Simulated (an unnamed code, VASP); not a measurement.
# ZnO: VASP beside the unnamed code, part 2 of 2

One calculation is typed for both programs; each brings its own data sets. How far apart do they land? The structure shown is the end of the unnamed-code relaxation below.

VASP 6.6.1 and the unnamed code.

So far. Step 3 (VASP: single point, PBEsol, pair 1): The run ends at a pressure of 5.72 GPa, with forces up to 0.0034 eV/Å.

## 6. VASP: single point, PBEsol, pair 2

Level of this step: PBEsol; plane waves and PAW (Zn, O) (VASP).

The same cell, functional, mesh and smearing now go to VASP, with its own data sets.

INCAR reads:

```
SYSTEM = ZnO
PREC = Accurate
ENCUT = 600
EDIFF = 1E-06
NELM = 120
ISMEAR = -1
SIGMA = 0.02
LREAL = .FALSE.
ALGO = Normal
GGA = PS
NBANDS = 24
LORBIT = 11
LWAVE = .FALSE.
LCHARG = .FALSE.
ISIF = 2
LASPH = .TRUE.
GGA_COMPAT = .FALSE.
EFERMI = MIDGAP
KPAR = 2
```

POSCAR reads:

```
ZnO
1.0
    3.2621476373      0.0000000000      0.0000000000
   -1.6310738187      2.8251027248      0.0000000000
    0.0000000000      0.0000000000      5.2680655622
Zn O
2 2
Direct
    0.3333333333      0.6666666667      0.9994727535
    0.6666666667      0.3333333333      0.4994727535
    0.6666666667      0.3333333333      0.1206687665
    0.3333333333      0.6666666667      0.6206687665
```

KPOINTS reads:

```
Automatic mesh
0
Gamma
10 10 6
0 0 0
```

Potentials, in the order of the species: Zn and O (PBE family, release 64).

The run is started by

```sh
$ mpirun -np 2 vasp_std
```

Numbers of over 12 decimals in the logs are rounded to 6 here.

The log of the run:

```text
[banner, memory and clock lines left out]
running    2 mpi-ranks, on    1 nodes
[...]
[... a notice as in an earlier step ...]

 LDA part: xc-table for (Slater+PW92), standard interpolation
 POSCAR, INCAR and KPOINTS ok, starting setup
[...]
entering main loop
       N       E                     dE             d eps       ncg     rms          rms(c)
DAV:   1     0.299220977450E+03    0.29922E+03   -0.20114E+04  2704   0.239E+03
DAV:   2     0.809572642147E+01   -0.29113E+03   -0.27589E+03  2960   0.449E+02
DAV:   3    -0.217036061919E+02   -0.29799E+02   -0.29534E+02  3120   0.147E+02
DAV:   4    -0.221988270050E+02   -0.49522E+00   -0.49494E+00  3088   0.199E+01
[...]
DAV:  13    -0.194049434012E+02    0.31608E-05   -0.86956E-06  3368   0.492E-02    0.102E-02
DAV:  14    -0.194049420996E+02    0.13016E-05   -0.56560E-06  3048   0.220E-02    0.269E-03
DAV:  15    -0.194049419292E+02    0.17035E-06   -0.12702E-07  1496   0.589E-03
   1 F= -.19404942E+02 E0= -.19404942E+02  d E =-.348609E-09
```

OUTCAR, selected parts (step 6):

```text
  Total       -1.0268480     -1.0268480     -1.0260588      0.0000000     -0.0000000      0.0000000
  in kB      -33.8865795    -33.8865795    -33.8605338      0.0000000     -0.0000000      0.0000000
  external PRESSURE =     -33.8778976 kB  Pullay stress =       0.0000000 kB

 POSITION                                       TOTAL-FORCE (eV/Angst)
 -----------------------------------------------------------------------------------
     -0.00000      1.88340      5.26529         0.000000     -0.000000      0.001911
      1.63107      0.94170      2.63126        -0.000000      0.000000      0.001911
      1.63107      0.94170      0.63569         0.000000     -0.000000     -0.001911
     -0.00000      1.88340      3.26972        -0.000000      0.000000     -0.001911
 -----------------------------------------------------------------------------------
    total drift:                               -0.000000     -0.000000      0.000219

  FREE ENERGIE OF THE ION-ELECTRON SYSTEM (eV)
  ---------------------------------------------------
  free  energy   TOTEN  =       -19.4049419292 eV

  energy  without entropy=      -19.4049419289  energy(sigma->0) =      -19.40494193

[... 1 part as in an earlier step ...]

[... 2 further parts left out ...]
[key lines of the parts left out:]
E-fermi :   1.2075
```

The run ends at a pressure of -3.39 GPa, with forces up to 0.0019 eV/Å.

## 7. Differences

The two programs side by side:

| quantity | unnamed code | VASP | difference |
| --- | --- | --- | --- |
| pressure (GPa) | -4.00 | -3.39 | -0.61 |
| gap on the k mesh (eV) | 0.662 | 0.647 | +0.015 |

A gap on the mesh is an upper bound, since the band edges may lie between its points.

## 8. The unnamed code: relaxation, PBEsol

This run makes the geometry at which the two programs are then compared. The cell compared in this pair holds 43.28 Å³, against 48.55 Å³ for the pair before.

The structure compared here is the end of the unnamed-code relaxation.

input.yaml reads:

```yaml
crystal:
  lattice:
    - [3.2308173737, 0.0, 0.0]
    - [-1.6154086869, 2.7979699206, 0.0]
    - [0.0, 0.0, 5.2153227679]
  atoms:
    - { symbol: Zn, position: [0.3333333333, 0.6666666667, -0.0004635827] }
    - { symbol: Zn, position: [0.6666666667, 0.3333333333, 0.4995364173] }
    - { symbol: O, position: [0.6666666667, 0.3333333333, 0.1206051027] }
    - { symbol: O, position: [0.3333333333, 0.6666666667, 0.6206051027] }
kpoints:
  mp_grid: { grid: [10, 10, 6] }
scf:
  occupations: { method: fermi_dirac, width: 0.02 }
hamiltonian:
  xc: pbesol
  pseudopotentials: { kind: paw, paw: { folder: soft_1 }, xc_functional: pbe }
basis:
  ecutwfc: 600
output:
  forces: true
  stress: true
relax:
  f_tol: 0.005
  max_steps: 70
  cell: { stress_tol: 0.02, p_target: 15 }
```

The run is started by

```sh
$ dft run input.yaml --threads 4 --pin off --max-ram 10240MiB --backend cpu --events-out ev --progress --plain --runs-dir out
```

The log of the run:

```text
[...]
Crystal: 4 atoms, lattice volume = 47.145 Å³
Basis set: ecut = 600 eV, 1557 PW (Γ), exchange–correlation on 54×54×90 points (8 copies of the dense FFT grid, shifted against one another)
Bands: 22, of which v1, the nominal top of the filled ones, is band 18 counted from 1 (17 counted from 0)
Symmetry: 12 space group operations
[...]
k-points: 56 of 600 (time reversal used)
[...]
cell:  # Å, volume = 43.2829 Å³
    - [3.139776, 2.8054079389604468e-11, 1.0377550660744367e-18]
    - [-1.569888, 2.719126, 5.4004264601038215e-18]
    - [1.6751883493485016e-18, 1.103338554794176e-17, 5.069775]
  atoms:
    - { symbol: Zn, position: [0.333333, 0.666667, -0.000560082] }
    - { symbol: Zn, position: [0.666667, 0.333333, 0.499440] }
    - { symbol: O, position: [0.666667, 0.333333, 0.120702] }
    - { symbol: O, position: [0.333333, 0.666667, 0.620702] }
[key lines of the parts left out:]
SCF converged after 8 iterations
Free energy (F): -7684.113784 eV
Fermi energy:    8.947906 eV
P = ⅓ Tr σ = 15.0014 GPa (150.014 kbar)
```

Together with a second run for the bands (not shown), it took 24 s on 4 threads of Arm Neoverse V1, shared host.

## 9. VASP: single point, PBEsol, pair 3

The same cell, functional, mesh and smearing now go to VASP, with its own data sets.

INCAR is that of step 6.

POSCAR reads:

```
ZnO
1.0
    3.1397763231      0.0000000000      0.0000000000
   -1.5698881616      2.7191260580      0.0000000000
    0.0000000000      0.0000000000      5.0697749689
Zn O
2 2
Direct
    0.3333333333      0.6666666667      0.9994399178
    0.6666666667      0.3333333333      0.4994399178
    0.6666666667      0.3333333333      0.1207016022
    0.3333333333      0.6666666667      0.6207016022
```

KPOINTS is that of step 6.

The run is started by

```sh
$ mpirun -np 2 vasp_std
```

The log of the run:

```text
[... set-up lines as in an earlier step ...]
 entering main loop
       N       E                     dE             d eps       ncg     rms          rms(c)
DAV:   1     0.299601436389E+03    0.29960E+03   -0.20334E+04  2728   0.249E+03
DAV:   2     0.721427256847E+01   -0.29239E+03   -0.27774E+03  2848   0.456E+02
DAV:   3    -0.215859418610E+02   -0.28800E+02   -0.28550E+02  3096   0.147E+02
DAV:   4    -0.220564682462E+02   -0.47053E+00   -0.47012E+00  3104   0.194E+01
[...]
DAV:  12    -0.192178523891E+02   -0.29225E-04   -0.16351E-04  3192   0.244E-01    0.161E-02
DAV:  13    -0.192178516316E+02    0.75748E-06   -0.14625E-05  3456   0.109E-01    0.764E-03
DAV:  14    -0.192178517604E+02   -0.12876E-06   -0.46086E-06  2952   0.189E-02
   1 F= -.19217852E+02 E0= -.19217852E+02  d E =-.764482E-11
```

Hardware: 2 MPI ranks of Intel Xeon Platinum 8259CL at 2.50GHz (Skylake/Cascade Lake), shared host.

From OUTCAR (step 9):

```text
  Total        4.3084496      4.3084496      4.3137892     -0.0000000     -0.0000000      0.0000000
  in kB      159.4831735    159.4831735    159.6808258     -0.0000000     -0.0000000      0.0000000
  external PRESSURE =     159.5490576 kB  Pullay stress =       0.0000000 kB

 POSITION                                       TOTAL-FORCE (eV/Angst)
 -----------------------------------------------------------------------------------
     -0.00000      1.81275      5.06694        -0.000000      0.000000     -0.001891
      1.56989      0.90638      2.53205         0.000000     -0.000000     -0.001891
      1.56989      0.90638      0.61193         0.000000      0.000000      0.001891
     -0.00000      1.81275      3.14682         0.000000     -0.000000      0.001891
 -----------------------------------------------------------------------------------
    total drift:                               -0.000000      0.000000     -0.000252

  FREE ENERGIE OF THE ION-ELECTRON SYSTEM (eV)
  ---------------------------------------------------
  free  energy   TOTEN  =       -19.2178517604 eV

  energy  without entropy=      -19.2178517603  energy(sigma->0) =      -19.21785176

[... 1 part as in an earlier step ...]

[... 2 further parts left out ...]
[key lines of the parts left out:]
E-fermi :   2.3787
```

The run ends at a pressure of 15.95 GPa, with forces up to 0.0019 eV/Å.

## 10. Comparison

The two programs side by side:

| quantity | unnamed code | VASP | difference |
| --- | --- | --- | --- |
| pressure (GPa) | 15.00 | 15.95 | -0.95 |
| gap on the k mesh (eV) | 0.817 | 0.810 | +0.008 |

A gap on the mesh is an upper bound, since the band edges may lie between its points.

## 11. Outcome

* difference in gap on the k mesh (single point, PBEsol, pair 1): 0.012 eV
* difference in pressure (single point, PBEsol, pair 1): -0.72 GPa
* difference in gap on the k mesh (single point, PBEsol, pair 2): 0.015 eV
* difference in pressure (single point, PBEsol, pair 2): -0.61 GPa
* difference in gap on the k mesh (single point, PBEsol, pair 3): 0.0076 eV
* difference in pressure (single point, PBEsol, pair 3): -0.95 GPa

What this shows: The difference in pressure is -0.95 GPa (single point, PBEsol, pair 3), at about the 1 GPa picked in this series as the mark of a large difference. 3 further pairs of this series are not shown here. Such differences can come from data sets, numerical settings and the points named under the comparisons, not from the functional's error against experiment.

[Lines on the potential files, build, host, timing and source positions are cut from VASP's logs without a mark.]

[Logs are printed without paths, hosts, clocks, repeated set-up lines and the standing remarks that a program may print on its own settings, such as how far it seeks lower states.]

[Hosts, paths, dates, database ids (printed as entryN), source tags and the programs' standing remarks are cut or masked in the printed files.]

[VASP runs that did not converge can be left out without a line of their own.]
